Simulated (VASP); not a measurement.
# SmO (Fm-3m) in VASP: single point with r2SCAN

Aim: the single point of SmO with r2SCAN.

Everything below comes from runs of VASP 6.6.1. Logs are shortened: lines on timing, memory, paths and dates and some standing lists are left out, and cuts for length are marked.

## (1) The cell of the first run

The structure is cubic, space group Fm-3m (No. 225). The conventional cell has a = 5.030 Å, b = 5.030 Å, c = 5.030 Å, α = 90.00°, β = 90.00°, γ = 90.00°. Sm (site symmetry m-3m) has 6 O at 2.52 Å within 3.3 Å. Within 3.3 Å of O (site symmetry m-3m) lie 6 Sm at 2.52 Å.

## (2) Single point, r2SCAN, collinear spin, ferromagnetic start

POSCAR reads:

```
SmO
1.0
    0.0000000000      2.5151051214      2.5151051214
    2.5151051214      0.0000000000      2.5151051214
    2.5151051214      2.5151051214      0.0000000000
Sm O
1 1
Direct
    0.5000000000      0.5000000000      0.5000000000
    0.0000000000      0.0000000000      0.0000000000
```

INCAR.step1 reads:

```
SYSTEM = SmO
ALGO = Normal
EDIFF = 1E-4
ENCUT = 520
GGA = PE
ISMEAR = 0
ISPIN = 2
LASPH = .TRUE.
LCHARG = .FALSE.
LMAXMIX = 6
LREAL = .FALSE.
LWAVE = .TRUE.
MAGMOM = 6.07 0
NBANDS = 22
NELM = 150
PREC = Accurate
SIGMA = 0.05
```

INCAR.step2 reads:

```
SYSTEM = SmO
ALGO = Normal
EDIFF = 1E-6
ENCUT = 520
ISIF = 2
ISMEAR = 0
ISPIN = 2
ISTART = 1
LASPH = .TRUE.
LCHARG = .FALSE.
LMAXMIX = 6
LMIXTAU = .TRUE.
LORBIT = 11
LREAL = .FALSE.
LWAVE = .FALSE.
MAGMOM = 6.07 0
METAGGA = R2SCAN
NBANDS = 22
NELM = 150
PREC = Accurate
SIGMA = 0.05
```

KPOINTS reads:

```
k-points
0
G
  12 12 12
  0 0 0
```

Potentials or basis: VASP PAW PBE potentials, release 64 (Sm, O).

On the command line:

```bash
cat potpaw_PBE.64/Sm/POTCAR potpaw_PBE.64/O/POTCAR > POTCAR
cp INCAR.step1 INCAR
mpirun -np 1 vasp_std > vasp.out
cp INCAR.step2 INCAR
mpirun -np 1 vasp_std > vasp.out
```

OUTCAR:

```text
SYSTEM = SmO
   EDIFF = 1E-6
   ENCUT = 520
   ISIF = 2
   ISMEAR = 0
   ISPIN = 2
   ISTART = 1
   LASPH = .TRUE.
   LORBIT = 11
   LREAL = .FALSE.
   METAGGA = R2SCAN
   NELM = 150
   PREC = Accurate

 ion  position               nearest neighbor table
   1  0.500  0.500  0.500-   2 2.52   2 2.52   2 2.52   2 2.52   2 2.52   2 2.52
   2  0.000  0.000  0.000-   1 2.52   1 2.52   1 2.52   1 2.52   1 2.52   1 2.52

  LATTYP: Found a face centered cubic cell.
 ALAT       =     5.0302102428

  Lattice vectors:

 A1 = (   0.0000000000,   2.5151051214,   2.5151051214)
 A2 = (   2.5151051214,   0.0000000000,   2.5151051214)
 A3 = (   2.5151051214,   2.5151051214,   0.0000000000)

Analysis of symmetry for initial positions (statically):
=====================================================================
 Subroutine PRICEL returns:
 Original cell was already a primitive cell.

 Routine SETGRP: Setting up the symmetry group for a
 face centered cubic supercell.

 Subroutine GETGRP returns: Found 48 space group operations
 (whereof 48 operations were pure point group operations)
 out of a pool of 48 trial point group operations.

The static configuration has the point symmetry O_h .

Analysis of symmetry for dynamics (positions and initial velocities):
=====================================================================
 Subroutine PRICEL returns:
 Original cell was already a primitive cell.

 Routine SETGRP: Setting up the symmetry group for a
 face centered cubic supercell.

 Subroutine GETGRP returns: Found 48 space group operations
 (whereof 48 operations were pure point group operations)
 out of a pool of 48 trial point group operations.

The dynamic configuration has the point symmetry O_h .

Analysis of structural, dynamic, and magnetic symmetry:
=====================================================================
 Subroutine PRICEL returns:
 Original cell was already a primitive cell.

 Routine SETGRP: Setting up the symmetry group for a
 face centered cubic supercell.

 Subroutine GETGRP returns: Found 48 space group operations
 (whereof 48 operations were pure point group operations)
 out of a pool of 48 trial point group operations.

The overall configuration has the point symmetry O_h .

 Subroutine INISYM returns: Found 48 space group operations
 (whereof 48 operations are pure point group operations),
[... 110 lines left out ...]
   EFERMI =   0.00;   METHOD = LEGACY
   ISMEAR =     0;   SIGMA  =   0.05  broadening in eV -4-tet -1-fermi 0-gaus
   EFERMI_NEDOS =   21; number of points for ismear=-14 and -15
   IALGO  =     38    algorithm
   IMIX   =      4    mixing-type and parameters
     AMIX     =   0.40;   BMIX     =  1.00
     AMIX_MAG =   1.60;   BMIX_MAG =  1.00
  volume/ion in A,a.u.               =      15.91       107.37
  Fermi-wavevector in a.u.,A,eV,Ry     =   1.447603  2.735574 28.511764  2.095556
  Thomas-Fermi vector in A             =   2.565539
   LORBIT       =     11    0 simple, 1 ext, 2 COOP (PROOUT), +10 PAW based schemes
   METAGGA = R2SCAN    functional components
   LHFCALC =     F    Hartree Fock is set to
   AEXX    =    0.0000 exact exchange contribution
   IVDW    =     0    specifies the selected vdW correction
   LEPSILON=     F    determine dielectric tensor
   LRPA    =     F    only Hartree local field effects (RPA)
 spin polarized calculation
 Gauss-broadening in eV      SIGMA  =   0.05
  energy-cutoff  :      520.00
  volume of cell :       31.82
 maximum number of plane-waves:       881
   NGX = 13   NGY = 13   NGZ = 13

 number of electron      21.9999998 magnetization       5.8808988

 Free energy of the ion-electron system (eV)
  ---------------------------------------------------
  ext. energy  EPLUGINS =         0.00000000
  ---------------------------------------------------
  free energy    TOTEN  =       -48.88016483 eV

  energy without entropy =      -48.87778114  energy(sigma->0) =      -48.87897298

 E-fermi :   5.5455     XC(G=0): -11.8925

 val. band max:        5.5418534614   @ k =   0.2500   0.1667   0.0000
 cond. band min:       5.5491017199   @ k =   0.1667   0.0000   0.0000
 fundamental gap:      0.0072482584
 Fermi energy:         5.5454888303

 spin component 1

 k-point     1 :       0.0000    0.0000    0.0000
  band No.  band energies     occupation
      1     -36.2458      1.00000
      2     -14.8618      1.00000
      3     -14.7773      1.00000
      4     -14.7770      1.00000
      5     -14.7770      1.00000
      6       0.9723      1.00000
[... 589 lines left out ...]
     21      14.7077      0.00000
     22      16.6229      0.00000

 [... further k-points ...]

 spin component 2

 k-point     1 :       0.0000    0.0000    0.0000
  band No.  band energies     occupation
      1     -33.2653      1.00000
      2     -14.9556      1.00000
      3     -12.5460      1.00000
      4     -12.5460      1.00000
      5     -12.5459      1.00000
      6       1.0073      1.00000
[... 589 lines left out ...]
     21      16.2638      0.00000
     22      18.0706      0.00000

 [... further k-points ...]
[... 5 lines left out ...]
  --------------------------------------------------------------------------------------
  -------------------------------------------------------------------------------------
  Total       -0.0513668     -0.0513668     -0.0513668     -0.0000000     -0.0000000      0.0000000
  in kB       -2.5863928     -2.5863928     -2.5863928     -0.0000000     -0.0000000      0.0000000
  external PRESSURE =      -2.5863928 kB  Pullay stress =       0.0000000 kB

 VOLUME and BASIS-vectors are now :
 -----------------------------------------------------------------------------
  energy-cutoff  :      520.00
  volume of cell :       31.82
      direct lattice vectors                 reciprocal lattice vectors
     0.000000000  2.515105121  2.515105121    -0.198798848  0.198798848  0.198798848
     2.515105121  0.000000000  2.515105121     0.198798848 -0.198798848  0.198798848
     2.515105121  2.515105121  0.000000000     0.198798848  0.198798848 -0.198798848

 POSITION                                       TOTAL-FORCE (eV/Angst)
 -----------------------------------------------------------------------------------
      2.51511      2.51511      2.51511        -0.000000     -0.000000      0.000000
      0.00000      0.00000      0.00000         0.000000      0.000000     -0.000000
 -----------------------------------------------------------------------------------
    total drift:                                0.000000      0.000000      0.000000

  FREE ENERGIE OF THE ION-ELECTRON SYSTEM (eV)
  ---------------------------------------------------
  free  energy   TOTEN  =       -48.8801648262 eV

  energy  without entropy=      -48.8777811385  energy(sigma->0) =      -48.87897298

 total charge

# of ion       s       p       d       f       tot
--------------------------------------------------
    1        2.037   5.733   0.459   5.522  13.752
    2        1.561   3.446   0.000   0.000   5.007
--------------------------------------------------
tot          3.598   9.179   0.459   5.522  18.759

 magnetization (x)

# of ion       s       p       d       f       tot
--------------------------------------------------
    1       -0.031  -0.150   0.162   5.460   5.441
    2       -0.006  -0.098   0.000   0.000  -0.104
--------------------------------------------------
tot         -0.037  -0.249   0.162   5.460   5.336
```

OUTCAR.step1:

```text
SYSTEM = SmO
   EDIFF = 1E-4
   ENCUT = 520
   GGA = PE
   ISMEAR = 0
   ISPIN = 2
[... 1442 lines left out ...]
      2.51511      2.51511      2.51511        -0.000000     -0.000000     -0.000000
      0.00000      0.00000      0.00000         0.000000      0.000000      0.000000
 -----------------------------------------------------------------------------------
    total drift:                                0.000000      0.000000      0.000000

  FREE ENERGIE OF THE ION-ELECTRON SYSTEM (eV)
  ---------------------------------------------------
  free  energy   TOTEN  =       -19.9818502181 eV

  energy  without entropy=      -19.9659876264  energy(sigma->0) =      -19.97391892
```

OSZICAR.step1:

```text
N       E                     dE             d eps       ncg     rms          rms(c)
DAV:   1     0.125345557791E+03    0.12535E+03   -0.76444E+03  8780   0.406E+03
DAV:   2    -0.338052058790E+01   -0.12873E+03   -0.11157E+03  8738   0.369E+02
DAV:   3    -0.177370628877E+02   -0.14357E+02   -0.13991E+02  9748   0.103E+02
DAV:   4    -0.196066000301E+02   -0.18695E+01   -0.18106E+01 11760   0.237E+01
DAV:   5    -0.196691346040E+02   -0.62535E-01   -0.62436E-01  9610   0.565E+00    0.297E+01
DAV:   6    -0.218769893978E+02   -0.22079E+01   -0.25087E+01  9800   0.875E+01    0.400E+01
DAV:   7    -0.199759905721E+02    0.19010E+01   -0.63634E+00  9580   0.700E+01    0.214E+01
DAV:   8    -0.199868959467E+02   -0.10905E-01   -0.12170E+00 11032   0.165E+01    0.125E+01
DAV:   9    -0.199738152322E+02    0.13081E-01   -0.27878E-01  9310   0.854E+00    0.754E+00
DAV:  10    -0.200082398792E+02   -0.34425E-01   -0.17877E-01  9588   0.570E+00    0.300E+00
DAV:  11    -0.199753005101E+02    0.32939E-01   -0.35059E-02 10568   0.399E+00    0.146E+00
DAV:  12    -0.199690212467E+02    0.62793E-02   -0.46723E-02  9608   0.326E+00    0.887E-01
DAV:  13    -0.199824203726E+02   -0.13399E-01   -0.38924E-02  9280   0.220E+00    0.835E-01
DAV:  14    -0.199851913550E+02   -0.27710E-02   -0.47863E-03 11678   0.117E+00    0.828E-01
DAV:  15    -0.199823891006E+02    0.28023E-02   -0.22666E-03  8674   0.144E+00    0.495E-01
DAV:  16    -0.199815771214E+02    0.81198E-03   -0.15617E-03  9114   0.706E-01    0.293E-01
DAV:  17    -0.199818478578E+02   -0.27074E-03   -0.68696E-04  6580   0.377E-01    0.198E-01
DAV:  18    -0.199818502181E+02   -0.23603E-05   -0.20084E-04  5192   0.381E-01
   1 F= -.19981850E+02 E0= -.19973919E+02  d E =-.158626E-01  mag=     5.8836
```

Run time: 12 min. Hardware: 1 thread of AMD EPYC 7R43 (Zen 3), shared host; peak memory 0.23 GiB.

What came out:

```
Free energy                                           : -48.8802 eV
Pressure                                              : -0.3 GPa
Net moment                                            : 5.88 μB per cell
Site moments                                          : Sm +5.44; O -0.10 μB
Valence electrons inside the program's atomic spheres : Sm 13.75; O 5.01
```

Levels at points of the mesh, in eV from the Fermi level:
Spin up:
| k point | band 12 | band 13 | band 14 | band 15 | band 16 | band 17 |
| --- | --- | --- | --- | --- | --- | --- |
| (0.00, 0.00, 0.00) | 0.16 | 0.18 | 0.18 | 0.18 | 0.21 | 1.45 |
| (0.50, 0.00, 0.00) | -0.45 | -0.23 | -0.23 | 0.60 | 2.26 | 4.51 |
| (0.50, 0.50, 0.00) | -1.13 | -0.37 | -0.02 | -0.02 | 0.73 | 3.76 |
Spin down:
```
           k point  band 5  band 6  band 7  band 8  band 9  band 10  band 11  band 12
(0.00, 0.00, 0.00)  -18.09   -4.54   -4.54   -4.54    1.44     2.49     2.49     2.49
(0.50, 0.00, 0.00)  -17.12   -6.51   -5.74   -5.74    3.02     3.39     4.45     4.45
(0.50, 0.50, 0.00)  -18.65   -4.36   -4.36   -4.26   -0.75     3.89     4.46     4.62
```

Caveat: the magnetic or orbital state may not be the lowest; the PAW data sets were made with another functional, which shifts forces and pressure a little; spin-orbit coupling is left out, which moves the levels of the heavy elements; semilocal functionals describe open f shells poorly, which spoils levels, moments and volumes.
